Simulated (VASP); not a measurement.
Input:

```
CELL_PARAMETERS angstrom
      4.64512     0.00000     0.00000
      0.00000     4.64512     0.00000
      0.00000     0.00000     2.96924
ATOMIC_POSITIONS crystal
  Ti 0.00000 0.00000 0.00000
  Ti 0.50000 0.50000 0.50000
  O  0.30495 0.30495 0.00000
  O  0.80495 0.19505 0.50000
  O  0.19505 0.80495 0.50000
  O  0.69505 0.69505 0.00000
```

All values below come from PBE GGA, VASP's PBE PAW potentials (set 64) (plane waves; VASP 6.6.1). Run with 600 eV cut-off, 8×8×10 Γ-centred mesh, Gaussian smearing of 0.050 eV, potentials Ti_sv O.

Each row applies one change to this cell, which was relaxed at other settings and keeps the small stress of the first row; at a fixed cut-off the stress holds a Pulay part, so it need not integrate to ΔE exactly. Stress is in GPa, positive when the cell is compressed; gaps are those on the k-mesh, and 0.00 means metallic.

```csv
change,ΔE (meV/atom),σxx,σyy,σzz,"largest shear component, with its sign (GPa)",largest force (eV/Å),gap (eV)
none,0.0,-0.18,-0.18,-0.42,0.00,0.009,1.82
shear strain γ_xy = +0.5 % with the ions relaxed,0.2,-0.17,-0.17,-0.40,-1.06,0.004,1.82
shear strain γ_xy = -0.5 % with the ions relaxed,0.2,-0.17,-0.17,-0.40,1.06,0.004,1.82
shear strain γ_xy = +1.0 % with the ions relaxed,0.7,-0.13,-0.13,-0.39,-2.12,0.000,1.82
shear strain γ_xy = -1.0 % with the ions relaxed,0.7,-0.13,-0.13,-0.39,2.12,0.000,1.82
shear strain γ_xy = +1.5 % with the ions relaxed,1.6,-0.10,-0.10,-0.35,-3.18,0.000,1.82
shear strain γ_xy = -1.5 % with the ions relaxed,1.6,-0.10,-0.10,-0.35,3.18,0.000,1.82
shear strain γ_xy = +2.0 % with the ions relaxed,2.8,-0.04,-0.04,-0.30,-4.24,0.000,1.82
shear strain γ_xy = -2.0 % with the ions relaxed,2.8,-0.04,-0.04,-0.30,4.24,0.000,1.82
shear strain γ_xy = +2.5 % with the ions relaxed,4.4,0.03,0.03,-0.24,-5.30,0.000,1.81
shear strain γ_xy = -2.5 % with the ions relaxed,4.4,0.03,0.03,-0.24,5.30,0.000,1.81
shear strain γ_xy = +3.0 % with the ions relaxed,6.4,0.12,0.12,-0.17,-6.36,0.001,1.80
shear strain γ_xy = -3.0 % with the ions relaxed,6.4,0.12,0.12,-0.17,6.36,0.001,1.80
```

Failed runs are left out, and for metals the shear rows, which the mesh's noise covers.

The compound is TiO2 in the rutile structure.
